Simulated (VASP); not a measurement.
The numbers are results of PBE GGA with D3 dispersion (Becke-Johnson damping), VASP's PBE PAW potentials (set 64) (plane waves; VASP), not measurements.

The input files of a VASP run:

INCAR:
```
ALGO  =  Normal
GGA  =  PE
PREC  =  Normal
LWAVE  =  .TRUE.
LASPH  =  .TRUE.   # aspherical one-centre terms
ENCUT  =  450
SYSTEM  =  H2
ISMEAR  =  0
LCHARG  =  .FALSE.
SYMPREC  =  1E-4
NELMIN  =  4
LREAL  =  Auto   # projection in real space or not
ISIF  =  2
SIGMA  =  0.05
IVDW  =  12   # D3, Becke-Johnson
IBRION  =  2
NSW  =  70   # most ionic steps
EDIFF  =  1E-5
EDIFFG  =  -0.03
NELM  =  100   # most electronic steps
```

### KPOINTS
```
Automatic mesh
0
Gamma
1 1 1
0 0 0
```

File POSCAR:
```
H2
1
   12.0000000000     0.0000000000     0.0000000000
    0.0000000000    12.5000000000     0.0000000000
    0.0000000000     0.0000000000    13.0000000000
H
2
Direct
  0.5000000000   0.5000000000   0.5283530000
  0.5000000000   0.5000000000   0.4716470000
```

POTCAR, in this order: H (PBE.64 set). Program: vasp_gam.

What VASP printed:

**OSZICAR**
```
       N       E                     dE             d eps       ncg     rms          rms(c)
DAV:   1     0.364628625118E+01    0.36463E+01   -0.56664E+02    10   0.215E+02
DAV:   2    -0.722804935757E+01   -0.10874E+02   -0.10874E+02    15   0.428E+01
DAV:   3    -0.747503599762E+01   -0.24699E+00   -0.24699E+00    20   0.119E+01
DAV:   4    -0.747515994618E+01   -0.12395E-03   -0.12395E-03    15   0.331E-01
DAV:   5    -0.747515997120E+01   -0.25018E-07   -0.25019E-07    10   0.466E-03    0.457E+00
DAV:   6    -0.701322588239E+01    0.46193E+00   -0.23195E-01    10   0.221E+00    0.250E+00
DAV:   7    -0.676059692849E+01    0.25263E+00   -0.55692E-01    15   0.348E+00    0.311E-01
DAV:   8    -0.676449399588E+01   -0.38971E-02   -0.66583E-03    10   0.315E-01    0.285E-01
DAV:   9    -0.676031302877E+01    0.41810E-02   -0.55220E-03    15   0.330E-01    0.560E-02
DAV:  10    -0.676205976472E+01   -0.17467E-02   -0.12621E-03    10   0.144E-01    0.206E-02
DAV:  11    -0.676260280061E+01   -0.54304E-03   -0.59591E-05    10   0.378E-02    0.226E-02
DAV:  12    -0.676432758994E+01   -0.17248E-02   -0.48704E-04    15   0.102E-01    0.115E-02
DAV:  13    -0.676453920606E+01   -0.21162E-03   -0.29709E-05    15   0.249E-02    0.976E-03
DAV:  14    -0.676463659959E+01   -0.97394E-04   -0.13243E-05    10   0.150E-02    0.246E-03
DAV:  15    -0.676468489661E+01   -0.48297E-04   -0.18073E-06    10   0.598E-03    0.834E-04
DAV:  16    -0.676469355648E+01   -0.86599E-05   -0.21201E-07    10   0.227E-03
   1 F= -.67671900E+01 E0= -.67671900E+01  d E =-.676719E+01
       N       E                     dE             d eps       ncg     rms          rms(c)
DAV:   1    -0.675394650830E+01    0.10738E-01   -0.60724E-01    10   0.589E+00    0.380E-01
DAV:   2    -0.675178127704E+01    0.21652E-02   -0.34178E-03    15   0.395E-01    0.203E-01
DAV:   3    -0.675113424170E+01    0.64704E-03   -0.22009E-03    15   0.201E-01    0.164E-02
DAV:   4    -0.675118149793E+01   -0.47256E-04   -0.72512E-06    10   0.148E-02    0.647E-03
DAV:   5    -0.675120763661E+01   -0.26139E-04   -0.59665E-06    10   0.127E-02    0.157E-03
DAV:   6    -0.675121746890E+01   -0.98323E-05   -0.25076E-06    10   0.632E-03
   2 F= -.67538228E+01 E0= -.67538228E+01  d E =0.133672E-01
       N       E                     dE             d eps       ncg     rms          rms(c)
DAV:   1    -0.676904708858E+01   -0.17839E-01   -0.29936E-01    10   0.409E+00    0.261E-01
DAV:   2    -0.676802398668E+01    0.10231E-02   -0.14722E-03    15   0.274E-01    0.145E-01
DAV:   3    -0.676767393103E+01    0.35006E-03   -0.12899E-03    15   0.154E-01    0.112E-02
DAV:   4    -0.676768986073E+01   -0.15930E-04   -0.43100E-06    10   0.824E-03    0.578E-03
DAV:   5    -0.676770386706E+01   -0.14006E-04   -0.24770E-06    10   0.933E-03    0.824E-04
DAV:   6    -0.676771504484E+01   -0.11178E-04   -0.84127E-07    10   0.349E-03    0.286E-04
DAV:   7    -0.676771815443E+01   -0.31096E-05   -0.13841E-07    10   0.139E-03
   3 F= -.67702319E+01 E0= -.67702319E+01  d E =-.304199E-02
```

### OUTCAR
```
------------------------ aborting loop because EDIFF is reached ----------------------------------------
 Edisp (eV)   -0.00251
  FORCE on cell =-STRESS in cart. coord.  units (eV):
  Direction    XX          YY          ZZ          XY          YZ          ZX
  --------------------------------------------------------------------------------------
  Total      -0.06849    -0.06889    -0.08925     0.00000     0.00000     0.00000
  in kB      -0.05628    -0.05660    -0.07333     0.00000     0.00000     0.00000
  external pressure =       -0.06 kB  Pullay stress =        0.00 kB
  volume of cell :     1950.00
      direct lattice vectors                 reciprocal lattice vectors
    12.000000000  0.000000000  0.000000000     0.083333333  0.000000000  0.000000000
     0.000000000 12.500000000  0.000000000     0.000000000  0.080000000  0.000000000
     0.000000000  0.000000000 13.000000000     0.000000000  0.000000000  0.076923077
 POSITION                                       TOTAL-FORCE (eV/Angst)
 -----------------------------------------------------------------------------------
      6.00000      6.25000      6.87518         0.000000      0.000000     -0.001175
      6.00000      6.25000      6.12482         0.000000      0.000000      0.001175
 -----------------------------------------------------------------------------------
    total drift:                                0.000000      0.000000      0.000000
  FREE ENERGIE OF THE ION-ELECTRON SYSTEM (eV)
  ---------------------------------------------------
  free  energy   TOTEN  =        -6.7702319449 eV

  energy  without entropy=       -6.7702319449  energy(sigma->0) =       -6.77023194

 reached required accuracy - stopping structural energy minimisation
```
(Selected blocks of OUTCAR.)

**CONTCAR**
```
H2
   1.00000000000000
    12.0000000000000000    0.0000000000000000    0.0000000000000000
     0.0000000000000000   12.5000000000000000    0.0000000000000000
     0.0000000000000000    0.0000000000000000   13.0000000000000000
  H
     2
Direct
     0.5000000000000000    0.5000000000000000    0.5288597054070090
     0.5000000000000000    0.5000000000000000    0.4711402945929910
```

File OUTCAR:
```
 val. band max:      -10.3175822007   @ k =   0.0000   0.0000   0.0000

 cond. band min:      -0.1481106960   @ k =   0.0000   0.0000   0.0000


 Fermi energy:       -10.0596599772

 k-point     1 :       0.0000    0.0000    0.0000
  band No.  band energies     occupation
      1     -10.3176      2.00000
      2      -0.1481      0.00000
      3       0.2502      0.00000
      4       0.6502      0.00000
      5       0.7092      0.00000
```

The cell is a molecule in a box.
